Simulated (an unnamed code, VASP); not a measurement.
Two plane-wave programs on InPCl2

Contents of INCAR:

```
SYSTEM = InPCl2
  PREC = Accurate
  ENCUT = 520
  EDIFF = 1E-7
  ISMEAR = 0
  SIGMA = 0.02
  LREAL = .FALSE.
  LASPH = .TRUE.
  NELM = 100
  ALGO = Fast
  ISIF = 2
  LWAVE = .FALSE.
  LCHARG = .FALSE.
  LDIPOL = .TRUE.
  IDIPOL = 3
  DIPOL = 0.5 0.5 0.466
  GGA = PE
  IVDW = 12
  NBANDS = 24
```

KPOINTS

```
Automatic mesh
0
G
  9 9 1
  0 0 0
```

POSCAR

```
InPCl2
1.0
    4.2535663375      0.0000000000      0.0000000000
   -2.1267831687      3.6836965050      0.0000000000
    0.0000000000      0.0000000000     34.5200000000
In P Cl
1 1 2
Direct
    0.3333333333      0.6666666667      0.4759602927
    0.6666666667      0.3333333333      0.4523370455
    0.3333333333      0.6666666667      0.5435501519
    0.6666666667      0.3333333333      0.3922892423
```

Input for the unnamed code:

```yaml
crystal:
  lattice:
    - [4.2535663375, 0.0, 0.0]
    - [-2.1267831687, 3.683696505, 0.0]
    - [0.0, 0.0, 34.52]
  atoms:
    - { symbol: In, position: [0.3333333333, 0.6666666667, 0.4759602927] }
    - { symbol: P, position: [0.6666666667, 0.3333333333, 0.4523370455] }
    - { symbol: Cl, position: [0.3333333333, 0.6666666667, 0.5435501519] }
    - { symbol: Cl, position: [0.6666666667, 0.3333333333, 0.3922892423] }
  periodic: [true, true, false]
basis:
  ecutwfc: 420
kpoints:
  mp_grid: { grid: [9, 9, 1] }
  band_path:
    path:
      - [0, 0, 0]
      - [0.5, 0, 0]
      - [0.333333333333, 0.333333333333, 0]
      - [0, 0, 0]
    npoints: 16
hamiltonian:
  xc: pbe
  dispersion: d3bj
scf:
  occupations: { method: gaussian, width: 0.02 }
output:
  forces: true
  stress: true
  eigenvalues: true
  populations: true
  dos: { projected: true, de: 0.02, nscf_kmesh: { grid: [18, 18, 1] } }
  bader: true
```

Alike in both runs: task single point; functional PBE; dispersion D3(BJ); k mesh 9 × 9 × 1; occupations gaussian, width 0.02 eV; no spin polarisation.

|  | VASP | unnamed code |
| --- | --- | --- |
| version | VASP 6.6.1 | unnamed code |
| potentials or method | VASP PAW PBE potentials, release 64 (In_d, P, Cl) | scalar-relativistic, plane waves, PAW |
| plane-wave cutoff (eV) | 520 | 420 |
| valence electrons in the cell | 32 | 32 |

```csv
,VASP,unnamed code,unnamed code less VASP
gap on the k mesh at the Fermi level (eV),1.25,1.25,+0.009
least direct gap on the mesh (eV),1.25,1.25,+0.009
rms of the force components (eV/Å),0.040,0.001,-0.0390
dispersion energy (meV/atom),-154.1,-154.1,+0.02
```

Atom by atom the forces differ by 0.040 eV/Å (rms over components).

Caveats: spin-orbit coupling is left out, which moves the levels of the heavy elements. A hybrid or GW would open this gap; PBE tends to underestimate it.
